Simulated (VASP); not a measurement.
```xyz
3
Lattice="0.0000 2.5502 2.5502 2.5502 0.0000 2.5502 2.5502 2.5502 0.0000" Properties=species:S:1:pos:R:3 pbc="T T T"
Hf     0.0000     0.0000     0.0000
O      1.2751     1.2751     1.2751
O      3.8252     3.8252     3.8252
```

Level of theory: PBE GGA, VASP's PBE PAW potentials (set 64) (plane waves; VASP). Numerical set-up: 400 eV cut-off, 8×8×8 Γ-centred mesh, Fermi-Dirac smearing of 0.010 eV, potentials Hf_pv O.

Task: Give the electronic dielectric tensor ε∞ (DFPT, local fields included).

Result: 
```
5.25  0.00  0.00
0.00  5.25  0.00
0.00  0.00  5.25
```

Task: Give the Born effective charges.

Result: 
```
atom   Z*xx   Z*yy   Z*zz   mean
----  -----  -----  -----  -----
Hf1    5.50   5.50   5.50   5.50
O2    -2.75  -2.75  -2.75  -2.75
O3    -2.75  -2.75  -2.75  -2.75
```

Task: And the static tensor with the ions free?

Result: 
```
44.3  0.00  0.00
0.00  44.3  0.00
0.00  0.00  44.3
```

Task: Which frequencies do the optical Γ-point modes have (no LO-TO splitting)?

Result: 205 (×3), 555 (×3) cm⁻¹.

The structure is cubic fluorite HfO2 (Fm-3m), a high-temperature phase held here by symmetry; the ground state is monoclinic. The cell was not relaxed at this level and is somewhat stretched: the computed pressure is about -10 GPa, part of which may be Pulay stress. Stretching softens the lower polar mode and so raises the static dielectric constant. The run is one of a series of settings (EDIFF = 1E-8, IBRION = 8, LEPSILON = .TRUE., NSW = 1 against the base run), some of them coarse on purpose.
